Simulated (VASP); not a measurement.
OSZICAR of a VASP run on TbTe (space group Fm-3m):

### OSZICAR
```
       N       E                     dE             d eps       ncg     rms          rms(c)
DAV:   1     0.342146438625E+02    0.34215E+02   -0.56057E+03   770   0.913E+02
DAV:   2    -0.911285727061E+01   -0.43328E+02   -0.41209E+02   940   0.187E+02
DAV:   3    -0.112175393017E+02   -0.21047E+01   -0.20619E+01  1017   0.323E+01
DAV:   4    -0.112635740434E+02   -0.46035E-01   -0.45409E-01   996   0.502E+00
DAV:   5    -0.112653625120E+02   -0.17885E-02   -0.17814E-02  1107   0.736E-01    0.204E+01
DAV:   6    -0.112483339787E+02    0.17029E-01   -0.56691E-02  1009   0.157E+00    0.125E+01
DAV:   7    -0.112542381087E+02   -0.59041E-02   -0.39006E-02  1162   0.155E+00    0.275E-01
DAV:   8    -0.112525253947E+02    0.17127E-02   -0.87743E-03   920   0.606E-01    0.793E-02
DAV:   9    -0.112525482417E+02   -0.22847E-04   -0.40985E-04   934   0.171E-01    0.662E-02
DAV:  10    -0.112525482572E+02   -0.15548E-07   -0.76599E-06   953   0.233E-02
   1 F= -.11252548E+02 E0= -.11252319E+02  d E =-.112525E+02
```

Which electronic solver shows in the log?

It is blocked Davidson (ALGO = Normal, or the opening steps of other solvers). The INCAR had ALGO = Normal.

Can the final energy be trusted as converged?

The run converged. It stopped with EDIFF = 1E-6, NELM = 100, NSW = 60 and EDIFFG = -0.01 after 1 ionic step (PBEsol GGA, plane waves, VASP's PBE PAW potentials (set 64)). The 4f electrons are frozen in the core of the lanthanide potential, so 4f levels and their magnetism are missing.

The structure comes from a computed database's TbTe entry (Fm-3m); how it stands against other phases isn't given here. It was relaxed first. The start is the result of an earlier pass. The electron count is odd and the run is not spin-polarised, which forces a metal.
